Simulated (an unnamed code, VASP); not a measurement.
# Cross-check of MoS2 between VASP and the unnamed code

Aim: how closely do two programs agree when they are given the same cell, functional and k mesh? The structure shown is the end of the VASP relaxation below.

Program: the unnamed code. Level of theory: plane waves, with VASP 6.6.1 beside it; single point at PBE and band structure at PBE. Results are calculated unless marked as measured.

**1. Set-up**

The cell holds 3 atoms: 1 Mo and 2 S. Cell: a = 3.468 Å, b = 3.468 Å, c = 11.000 Å, α = 90.0°, β = 90.0°, γ = 120.0°. Vacuum lies along c.

Structure file:

```cif
data_structure
_symmetry_space_group_name_H-M 'P 1'
_symmetry_Int_Tables_number 1
_cell_length_a 3.4682
_cell_length_b 3.4682
_cell_length_c 11.0000
_cell_angle_alpha 90.000
_cell_angle_beta 90.000
_cell_angle_gamma 120.000
_cell_volume 114.58
loop_
_atom_site_label
_atom_site_type_symbol
_atom_site_fract_x
_atom_site_fract_y
_atom_site_fract_z
_atom_site_occupancy
Mo1 Mo 0.33333 0.66667 0.50000 1
S2 S 0.66667 0.33333 0.63478 1
S3 S 0.66667 0.33333 0.36522 1
```

**2. VASP: relaxation, PBE**

This run makes the geometry at which the two programs are then compared.

Lines of VASP's logs that name or quote its potential files are left out.

Contents of INCAR:

```
SYSTEM = MoS2
PREC = Accurate
ENCUT = 400
EDIFF = 1E-06
NELM = 100
ISMEAR = 0
SIGMA = 0.05
LREAL = .FALSE.
ALGO = Normal
GGA = PE
NBANDS = 19
LASPH = .TRUE.
LWAVE = .FALSE.
LCHARG = .FALSE.
KPAR = 4
IBRION = 2
NSW = 60
ISIF = 2
EDIFFG = -0.01
```

Contents of POSCAR:

```
MoS2
1.0
    3.4681845800      0.0000000000      0.0000000000
   -1.7340922900      3.0035359513      0.0000000000
    0.0000000000      0.0000000000     11.0000000000
Mo S
1 2
Direct
    0.3333333333      0.6666666667      0.5000000000
    0.6666666667      0.3333333333      0.6539208618
    0.6666666667      0.3333333333      0.3460791382
```

Contents of KPOINTS:

```
Automatic mesh
0
Gamma
7 7 1
0 0 0
```

Potentials, in the order of the species: Mo_sv and S (PBE family, release 64).

Started as:

```sh
$ mpirun -np 8 vasp_std
```

Numbers of over 12 decimals in the logs are rounded to 6 here.

Log:

```text
[banner, memory and clock lines left out]
running    8 mpi-ranks, on    1 nodes
 distrk:  each k-point on    2 cores,    4 groups
 distr:  one band on    1 cores,    2 groups

 POSCAR found type information on POSCAR MoS
 POSCAR found :  2 types and       3 ions
|                                                                             |
|           W    W    AA    RRRRR   N    N  II  N    N   GGGG   !!!           |
|           W    W   A  A   R    R  NN   N  II  NN   N  G    G  !!!           |
|           W    W  A    A  R    R  N N  N  II  N N  N  G       !!!           |
|           W WW W  AAAAAA  RRRRR   N  N N  II  N  N N  G  GGG   !            |
|           WW  WW  A    A  R   R   N   NN  II  N   NN  G    G                |
|           W    W  A    A  R    R  N    N  II  N    N   GGGG   !!!           |
|                                                                             |
|     For optimal performance we recommend to set                             |
|       NCORE = 2 up to number-of-cores-per-socket                            |
|     NCORE specifies how many cores store one orbital (NPAR=cpu/NCORE).      |
|     This setting can greatly improve the performance of VASP for DFT.       |
|     The default, NCORE=1 might be grossly inefficient on modern             |
|     multi-core architectures or massively parallel machines. Do your        |
|     Unfortunately you need to use the default for GW and RPA                |
|     calculations (for HF NCORE is supported but not extensively tested      |
|     yet).                                                                   |
|                                                                             |

 LDA part: xc-table for (Slater+PW92), standard interpolation
|                                                                             |
|           W    W    AA    RRRRR   N    N  II  N    N   GGGG   !!!           |
|           W    W   A  A   R    R  NN   N  II  NN   N  G    G  !!!           |
|           W    W  A    A  R    R  N N  N  II  N N  N  G       !!!           |
|           W WW W  AAAAAA  RRRRR   N  N N  II  N  N N  G  GGG   !            |
|           WW  WW  A    A  R   R   N   NN  II  N   NN  G    G                |
|           W    W  A    A  R    R  N    N  II  N    N   GGGG   !!!           |
|                                                                             |
|     The number of bands has been changed from the values supplied in        |
|     The orbitals not found in the WAVECAR file will be initialized with     |
|     random numbers, which is usually adequate. For correlated               |
|     calculations, however, you should redo the groundstate calculation.     |
|     I found NBANDS = 19. Now, NBANDS = 20.                                  |
|                                                                             |

 POSCAR, INCAR and KPOINTS ok, starting setup
 FFT: planning ... GRIDC
 FFT: planning ... GRID_SOFT
 FFT: planning ... GRID
 WAVECAR not read
 entering main loop
       N       E                     dE             d eps       ncg     rms          rms(c)
DAV:   1     0.126120894724E+03    0.12612E+03   -0.12800E+04   400   0.907E+02
DAV:   2    -0.163432755750E+02   -0.14246E+03   -0.13966E+03   436   0.234E+02
DAV:   3    -0.227644913376E+02   -0.64212E+01   -0.63558E+01   396   0.444E+01
DAV:   4    -0.228789281106E+02   -0.11444E+00   -0.11435E+00   420   0.625E+00
DAV:   5    -0.228816041927E+02   -0.26761E-02   -0.26760E-02   412   0.871E-01    0.142E+01
DAV:   6    -0.220702051186E+02    0.81140E+00   -0.27363E+01   336   0.243E+01    0.101E+01
DAV:   7    -0.207654276703E+02    0.13048E+01   -0.14026E+01   352   0.169E+01    0.407E+00
DAV:   8    -0.206236746718E+02    0.14175E+00   -0.98487E-01   368   0.512E+00    0.157E+00
DAV:   9    -0.206225574098E+02    0.11173E-02   -0.56186E-02   392   0.133E+00    0.718E-01
DAV:  10    -0.206161814426E+02    0.63760E-02   -0.39648E-02   376   0.103E+00    0.220E-01
DAV:  11    -0.206152229327E+02    0.95851E-03   -0.21011E-03   384   0.265E-01    0.693E-02
DAV:  12    -0.206150912661E+02    0.13167E-03   -0.23238E-04   392   0.785E-02    0.284E-02
DAV:  13    -0.206150979403E+02   -0.66742E-05   -0.45116E-04   380   0.923E-02    0.500E-02
DAV:  14    -0.206152204473E+02   -0.12251E-03   -0.40303E-05   352   0.384E-02    0.178E-02
DAV:  15    -0.206152420957E+02   -0.21648E-04   -0.17037E-05   340   0.264E-02    0.649E-03
DAV:  16    -0.206152488209E+02   -0.67252E-05   -0.19179E-06   368   0.711E-03    0.574E-03
[...]
DAV:   5    -0.212474583493E+02    0.84422E-03   -0.50986E-03   352   0.368E-01    0.868E-02
DAV:   6    -0.212473723008E+02    0.86048E-04   -0.20023E-04   416   0.848E-02    0.599E-02
DAV:   7    -0.212473533970E+02    0.18904E-04   -0.46169E-05   376   0.301E-02    0.318E-02
DAV:   8    -0.212473446780E+02    0.87190E-05   -0.57149E-05   336   0.347E-02    0.124E-02
DAV:   9    -0.212473568088E+02   -0.12131E-04   -0.79253E-06   360   0.150E-02    0.750E-03
DAV:  10    -0.212473737765E+02   -0.16968E-04   -0.30062E-06   332   0.739E-03    0.789E-03
DAV:  11    -0.212474177250E+02   -0.43948E-04   -0.10184E-05   364   0.106E-02    0.425E-03
DAV:  12    -0.212474212658E+02   -0.35408E-05   -0.18774E-06   372   0.618E-03    0.236E-03
DAV:  13    -0.212474226516E+02   -0.13858E-05   -0.36162E-07   280   0.247E-03    0.155E-03
DAV:  14    -0.212474227607E+02   -0.10912E-06   -0.47713E-08   244   0.116E-03
   3 F= -.21247423E+02 E0= -.21247423E+02  d E =-.632172E+00
[... from here on, the cycles between the ionic steps are left out ...]
   4 F= -.21247354E+02 E0= -.21247354E+02  d E =-.632103E+00
   5 F= -.21247357E+02 E0= -.21247357E+02  d E =-.341331E-05
   6 F= -.21247367E+02 E0= -.21247367E+02  d E =-.133606E-04
   7 F= -.21247367E+02 E0= -.21247367E+02  d E =-.140235E-06
   8 F= -.21247368E+02 E0= -.21247368E+02  d E =-.442344E-06
   9 F= -.21247368E+02 E0= -.21247368E+02  d E =-.995053E-06
  10 F= -.21247369E+02 E0= -.21247369E+02  d E =-.209122E-05
  11 F= -.21247371E+02 E0= -.21247371E+02  d E =-.426061E-05
  12 F= -.21247376E+02 E0= -.21247376E+02  d E =-.852483E-05
  13 F= -.21247384E+02 E0= -.21247384E+02  d E =-.167580E-04
  14 F= -.21247399E+02 E0= -.21247399E+02  d E =-.321208E-04
  15 F= -.21247425E+02 E0= -.21247425E+02  d E =-.582574E-04
  16 F= -.21247459E+02 E0= -.21247459E+02  d E =-.921803E-04
  17 F= -.21247454E+02 E0= -.21247454E+02  d E =-.864972E-04
 curvature:   0.56 expect dE= 0.153E-04 dE for cont linesearch  0.153E-04
 ZBRENT: bracketing found
 ZBRENT: interpolating
 opt :   1.2237  next Energy=   -21.247468 (dE=-0.101E-03)
 bond charge predicted
       N       E                     dE             d eps       ncg     rms          rms(c)
DAV:   1    -0.212474627815E+02   -0.92758E-05   -0.20734E-03   324   0.190E-01    0.346E-02
DAV:   2    -0.212474695882E+02   -0.68067E-05   -0.97879E-05   376   0.506E-02    0.153E-02
DAV:   3    -0.212474693645E+02    0.22361E-06   -0.30605E-06   316   0.104E-02
  18 F= -.21247469E+02 E0= -.21247469E+02  d E =-.102125E-03
 curvature:  -0.32 expect dE=-0.107E-07 dE for cont linesearch -0.107E-07
 trial: gam=-0.01423 g(F)=  0.335E-07 g(S)=  0.000E+00 ort = 0.231E-05 (trialstep = 0.245E+00)
 search vector abs. value=  0.108E-09
 reached required accuracy - stopping structural energy minimisation
```

Parts of OUTCAR (step 2):

```text
ion  position               nearest neighbor table
   1  0.333  0.667  0.500-   2 2.62   3 2.62   2 2.62   3 2.62   2 2.62   3 2.62
   2  0.667  0.333  0.654-   1 2.62   1 2.62   1 2.62
   3  0.667  0.333  0.346-   1 2.62   1 2.62   1 2.62

  LATTYP: Found a hexagonal cell.
 ALAT       =     3.4681845800
 C/A-ratio  =     3.1716881689

 Subroutine GETGRP returns: Found 12 space group operations
 (whereof 12 operations were pure point group operations)

The static configuration has the point symmetry D_3h.

 Found      8 irreducible k-points:

   k-points           NKPTS =      8   k-points in BZ     NKDIM =      8   number of bands    NBANDS=     20

   dimension x,y,z NGX =    24 NGY =   24 NGZ =   72
   dimension x,y,z NGXF=    48 NGYF=   48 NGZF=  144

   ENCUT  =  400.0 eV  29.40 Ry    5.42 a.u.   5.66  5.66 17.94*2*pi/ulx,y,z

   NELECT =      26.0000    total number of electrons

 k-points in reciprocal lattice and weights: Automatic mesh
   0.00000000  0.00000000  0.00000000       0.020
   0.14285714  0.00000000  0.00000000       0.122
   0.28571429  0.00000000  0.00000000       0.122
   0.42857143  0.00000000  0.00000000       0.122
   0.14285714  0.14285714  0.00000000       0.122
   0.28571429  0.14285714  0.00000000       0.245
   0.42857143  0.14285714  0.00000000       0.122
   0.28571429  0.28571429  0.00000000       0.122

 average (electrostatic) potential at core
       1 -81.9613       2 -91.2490       3 -91.2490

 E-fermi :   0.7934

 k-point     1 :       0.0000    0.0000    0.0000
  band No.  band energies     occupation
    ...
      9      -3.0066      2.00000
     10      -1.9144      2.00000
     11      -1.9144      2.00000
     12      -0.8974      2.00000
     13       0.6309      2.00000
     14       2.1835      0.00000
     15       2.1835      0.00000
     16       2.5926      0.00000
     17       2.5926      0.00000
     18       4.6729      0.00000
    ...

 k-point     2 :       0.1429    0.0000    0.0000
  band No.  band energies     occupation
    ...
      9      -2.7835      2.00000
     10      -2.4487      2.00000
     11      -2.2194      2.00000
     12      -0.6760      2.00000
     13       0.2585      2.00000
     14       2.0508      0.00000
     15       2.3240      0.00000
     16       2.3309      0.00000
     17       2.5810      0.00000
     18       5.4627      0.00000
    ...

 k-point     3 :       0.2857    0.0000    0.0000
  band No.  band energies     occupation
    ...
      9      -3.2554      2.00000
     10      -2.7578      2.00000
     11      -2.2321      2.00000
     12      -0.8888      2.00000
     13      -0.5037      2.00000
     14       1.8137      0.00000
     15       2.1297      0.00000
     16       2.5674      0.00000
     17       3.2859      0.00000
     18       6.3809      0.00000
    ...

  Total       -6.8760515     -6.8760515     -0.1117376      0.0000000      0.0000000      0.0000000
  in kB      -96.1439548    -96.1439548     -1.5623635      0.0000000      0.0000000      0.0000000
  external PRESSURE =     -64.6167577 kB  Pullay stress =       0.0000000 kB

  energy-cutoff  :      400.00
  volume of cell :      114.58
      direct lattice vectors                 reciprocal lattice vectors
     3.468184580  0.000000000  0.000000000     0.288335288  0.166470456  0.000000000
    -1.734092290  3.003535951  0.000000000     0.000000000  0.332940912  0.000000000
     0.000000000  0.000000000 11.000000000     0.000000000  0.000000000  0.090909091

 POSITION                                       TOTAL-FORCE (eV/Angst)
 -----------------------------------------------------------------------------------
     -0.00000      2.00236      5.50000         0.000000      0.000000      0.000000
      1.73409      1.00118      6.98259         0.000000     -0.000000     -0.000589
      1.73409      1.00118      4.01741        -0.000000     -0.000000      0.000589
 -----------------------------------------------------------------------------------
    total drift:                                0.000000     -0.000000     -0.000000

  FREE ENERGIE OF THE ION-ELECTRON SYSTEM (eV)
  ---------------------------------------------------
  free  energy   TOTEN  =       -21.2474693645 eV

  energy  without entropy=      -21.2474693336  energy(sigma->0) =      -21.24746935

 reached required accuracy - stopping structural energy minimisation

[... 3 further parts left out ...]
```

CONTCAR:

```
MoS2
   1.00000000000000
     3.4681845800000000    0.0000000000000000    0.0000000000000000
    -1.7340922900000000    3.0035359513000000    0.0000000000000000
     0.0000000000000000    0.0000000000000000   11.0000000000000000
  Mo              S
     1     2
Direct
     0.3333333332999970    0.6666666667000030    0.5000000000000000
     0.6666666667000030    0.3333333332999970    0.6347811486773076
     0.6666666667000030    0.3333333332999970    0.3652188513226925
```

**3. The unnamed code: single point, PBE**

The unnamed code runs on its default PAW (the set named soft_2) files.

The same cell, functional, mesh and smearing now go to the unnamed code, which takes its cutoff from its data sets.

Contents of input.yaml:

```yaml
crystal:
  lattice:
    - [3.46818458, 0.0, 0.0]
    - [-1.73409229, 3.00353595, 0.0]
    - [0.0, 0.0, 11.0]
  atoms:
    - { symbol: Mo, position: [0.33333333, 0.66666667, 0.5] }
    - { symbol: S, position: [0.66666667, 0.33333333, 0.63478115] }
    - { symbol: S, position: [0.66666667, 0.33333333, 0.36521885] }
hamiltonian:
  xc: pbe
  pseudopotentials: { kind: paw }
kpoints:
  mp_grid: { grid: [7, 7, 1] }
scf:
  occupations: { method: gaussian, width: 0.05 }
  n_extra_bands: 4
output:
  forces: true
  eigenvalues: true
```

Started as:

```sh
$ dft run input.yaml --threads 2 --pin off --max-ram 4608MiB --backend cpu --events-out ev --progress --plain --runs-dir out
```

Log:

```text
scf.n_extra_bands = 4 over 13 filled bands (N_el = 26.0): the run solves 17 bands
Engine: dft, aarch64-unknown-linux-gnu
Pseudopotentials: kind: paw
Pseudopotential: Mo, paw, valence charge 14, recommended cutoff 420 eV (normal), Mo.paw
Pseudopotential: S, paw, valence charge 6, recommended cutoff 420 eV (normal), S.paw
Functional definition: PBE
  parameter kappa = 0.804
  parameter beta = 0.066725
  exchange = pbe_x(kappa = kappa, mu = beta*pi^2/3)
  correlation = pbe_c(beta = beta)
Crystal: 3 atoms, lattice volume = 114.585 Å³
Basis set: ecut = 420 eV, 2239 PW (Γ), exchange–correlation on 48×48×150 points (8 copies of the dense FFT grid, shifted against one another)
Bands: 17, of which v1, the nominal top of the filled ones, is band 13 counted from 1 (12 counted from 0)
Symmetry: 12 space group operations
Space group: P-6m2 (ITA 187), of the structure as read, at distance tolerance 4.9e-5 Å
k-points: 8 of 49 (time reversal used)
Non-local potential: Mo, projectors of the file, l = 0: 3, l = 1: 2, l = 2: 2, l = 3: 1
Non-local potential: S, projectors of the file, l = 0: 2, l = 1: 2, l = 2: 2
PAW form: soft (Blöchl's): semilocal exchange-correlation on the pseudo side does not see the compensation charge
PAW one-centre angular grid: Mo, 590 points (default); XC on 64 Gauss nodes
PAW one-centre angular grid: S, 110 points (default); XC on 64 Gauss nodes
Initial density: superposition of atomic densities (neutral atoms: chi_scale 0, normalization atom), corrected by the library's trained network
Initial wavefunctions: pseudopotential atomic-orbital guess
Functional: x = pbe(κ = 0.804, μ = 0.219515), c = pbe(β = 0.066725)
SCF iter   1: F=—  HF=-6762.207694 eV  |F-HF|=—  |Δ(HF+E_count)|=         —  Δρ=3.85e-3  dr2=1.37e-2  ethr=1.77e-3  ⟨swp⟩=7.2  Hψ=836  notcnv=0
preconditioner: auto → none  [insulator: Δε(μ)=0.362 eV  Ē_g=7.243 eV  σ=0.050 eV  W_gap=1.00  n_scr=12 (ndim 8)  ℏωp=14.7 eV  f_vac=0.447  D(μ)=0.00/eV (n_scr^D=0)  ε∞_Penn≈5.1]
SCF iter   2: F=—  HF=-6762.212958 eV  |F-HF|=—  |Δ(HF+E_count)|=   5.26e-3  Δρ=2.61e-3  dr2=1.54e-2  ethr=5.27e-5  ⟨swp⟩=2.4  Hψ=311  notcnv=0
SCF iter   3: F=—  HF=-6762.214209 eV  |F-HF|=—  |Δ(HF+E_count)|=   1.25e-3  Δρ=2.58e-3  dr2=1.59e-2  ethr=5.27e-5  ⟨swp⟩=2.0  Hψ=222  notcnv=0
SCF iter   4: F=—  HF=-6762.212770 eV  |F-HF|=—  |Δ(HF+E_count)|=   1.44e-3  Δρ=9.74e-4  dr2=1.17e-3  ethr=5.27e-5  ⟨swp⟩=1.2  Hψ=138  notcnv=0
SCF iter   5: F=—  HF=-6762.213015 eV  |F-HF|=—  |Δ(HF+E_count)|=   2.46e-4  Δρ=2.19e-4  dr2=2.89e-5  ethr=4.49e-6  ⟨swp⟩=2.6  Hψ=187  notcnv=0
SCF iter   6: F=—  HF=-6762.212935 eV  |F-HF|=—  |Δ(HF+E_count)|=   8.03e-5  Δρ=3.63e-5  dr2=1.60e-6  ethr=1.11e-7  ⟨swp⟩=2.4  Hψ=221  notcnv=0
SCF iter   7: F=-6762.212935 eV  HF=-6762.212935 eV  |F-HF|=1.11e-8  |Δ(HF+E_count)|=   5.92e-7  Δρ=8.24e-6  dr2=3.10e-8  ethr=3.85e-10  ⟨swp⟩=5.6  Hψ=800  notcnv=0
SCF 1 converged in 7 iterations: F = -6762.212935 eV  dr2 = 3.10e-8
  greatest PAW one-centre occupation: 0.998 electrons in one spin orbital (limit 2), on the Mo atom at site 0 (counted from 0), in its partial waves of l = 0
SCF converged after 7 iterations
Free energy (F): -6762.212935 eV
Harris-Foulkes:  -6762.212935 eV  (|F-HF|=1.11e-8)
Internal energy: -6762.212935 eV  (E = F + TS)
E sigma→0 (E₀):  -6762.212935 eV
Entropy (-TS):   -0.000000 eV (-0.000 meV/atom)
Fermi energy:    2.374407 eV
--- Per-component energies (eV) ---
  E_band       = -377.934621
  E_kinetic    = 646.665062
  E_local      = -5804.178769  (includes V_loc(G=0)·N_el)
  E_nonlocal   = 198.963522
  E_hartree    = 2566.558158
  E_xc         = -374.584363
  E_vxc        = -399.674890  (∫ρ·V_xc dr)
  E_paw        = -4401.108106  (= ΣΔE_a)
  E_vpaw       = -152.834864  (= ΣTr[D̂ρ^β])
  E_aug_tail   = 0.000053  (compensation charges beyond the density's cutoff)
  E_ewald      = 405.471507
  E_smearing   = -0.000000  (= −TS)
  E_closure    = -0.000000  (closes the sum)
  Σ components = -6762.212935   (vs F -6762.212935, Δ=0.00e0)
--- Forces (eV/Å), atoms counted from 1 ---
  atom   1  Mo     0.00000000    -0.00000000    -0.00000000
  atom   2  S      0.00000000    -0.00000000     0.00484339
  atom   3  S     -0.00000000    -0.00000000    -0.00484339
  max |Σ_I F_I| component: 1.94e-16 eV/Å
--- Band table (eV; the first three rows and the last of 8) ---
  k-point 0: bands = [... 9 lower, -0.3343, -0.3343, 0.6903, 2.2170, 3.7639, 3.7639, 4.1733, 4.1733]
  k-point 1: bands = [... 9 lower, -0.8669, -0.6392, 0.9138, 1.8443, 3.6273, 3.9044, 3.9104, 4.1609]
  k-point 2: bands = [... 9 lower, -1.1777, -0.6533, 0.7051, 1.0794, 3.3931, 3.7082, 4.1383, 4.8651]
  k-point 7: bands = [... 9 lower, -1.5243, -0.9494, 0.2349, 1.1169, 2.5449, 4.0964, 4.7009, 5.3358]
```

The job ended after 1.7 s (2 threads of Arm Neoverse N1, shared host; peak memory 0.28 GiB; 3 s of CPU time).

**4. Side by side**

Known differences besides the PAW data sets themselves: the cutoff is 420 eV in the unnamed code and 400 eV in VASP. Total energies have different zeros and are not compared.

Both answers:

```csv
quantity,unnamed code,VASP,difference
gap on the k mesh (eV),0.328,0.338,-0.010
```

At this near-relaxed geometry the largest component of a force difference is 5 meV/Å.

(Part 1 of 2 ends here.)

[Lines on the potential files, build, host, timing and source positions are cut from VASP's logs without a mark.]

[Logs are printed without paths, hosts, clocks, repeated set-up lines and the standing remarks that a program may print on its own settings, such as how far it seeks lower states.]

[Hosts, paths, dates, database ids (printed as entryN), source tags and the programs' standing remarks are cut or masked in the printed files.]
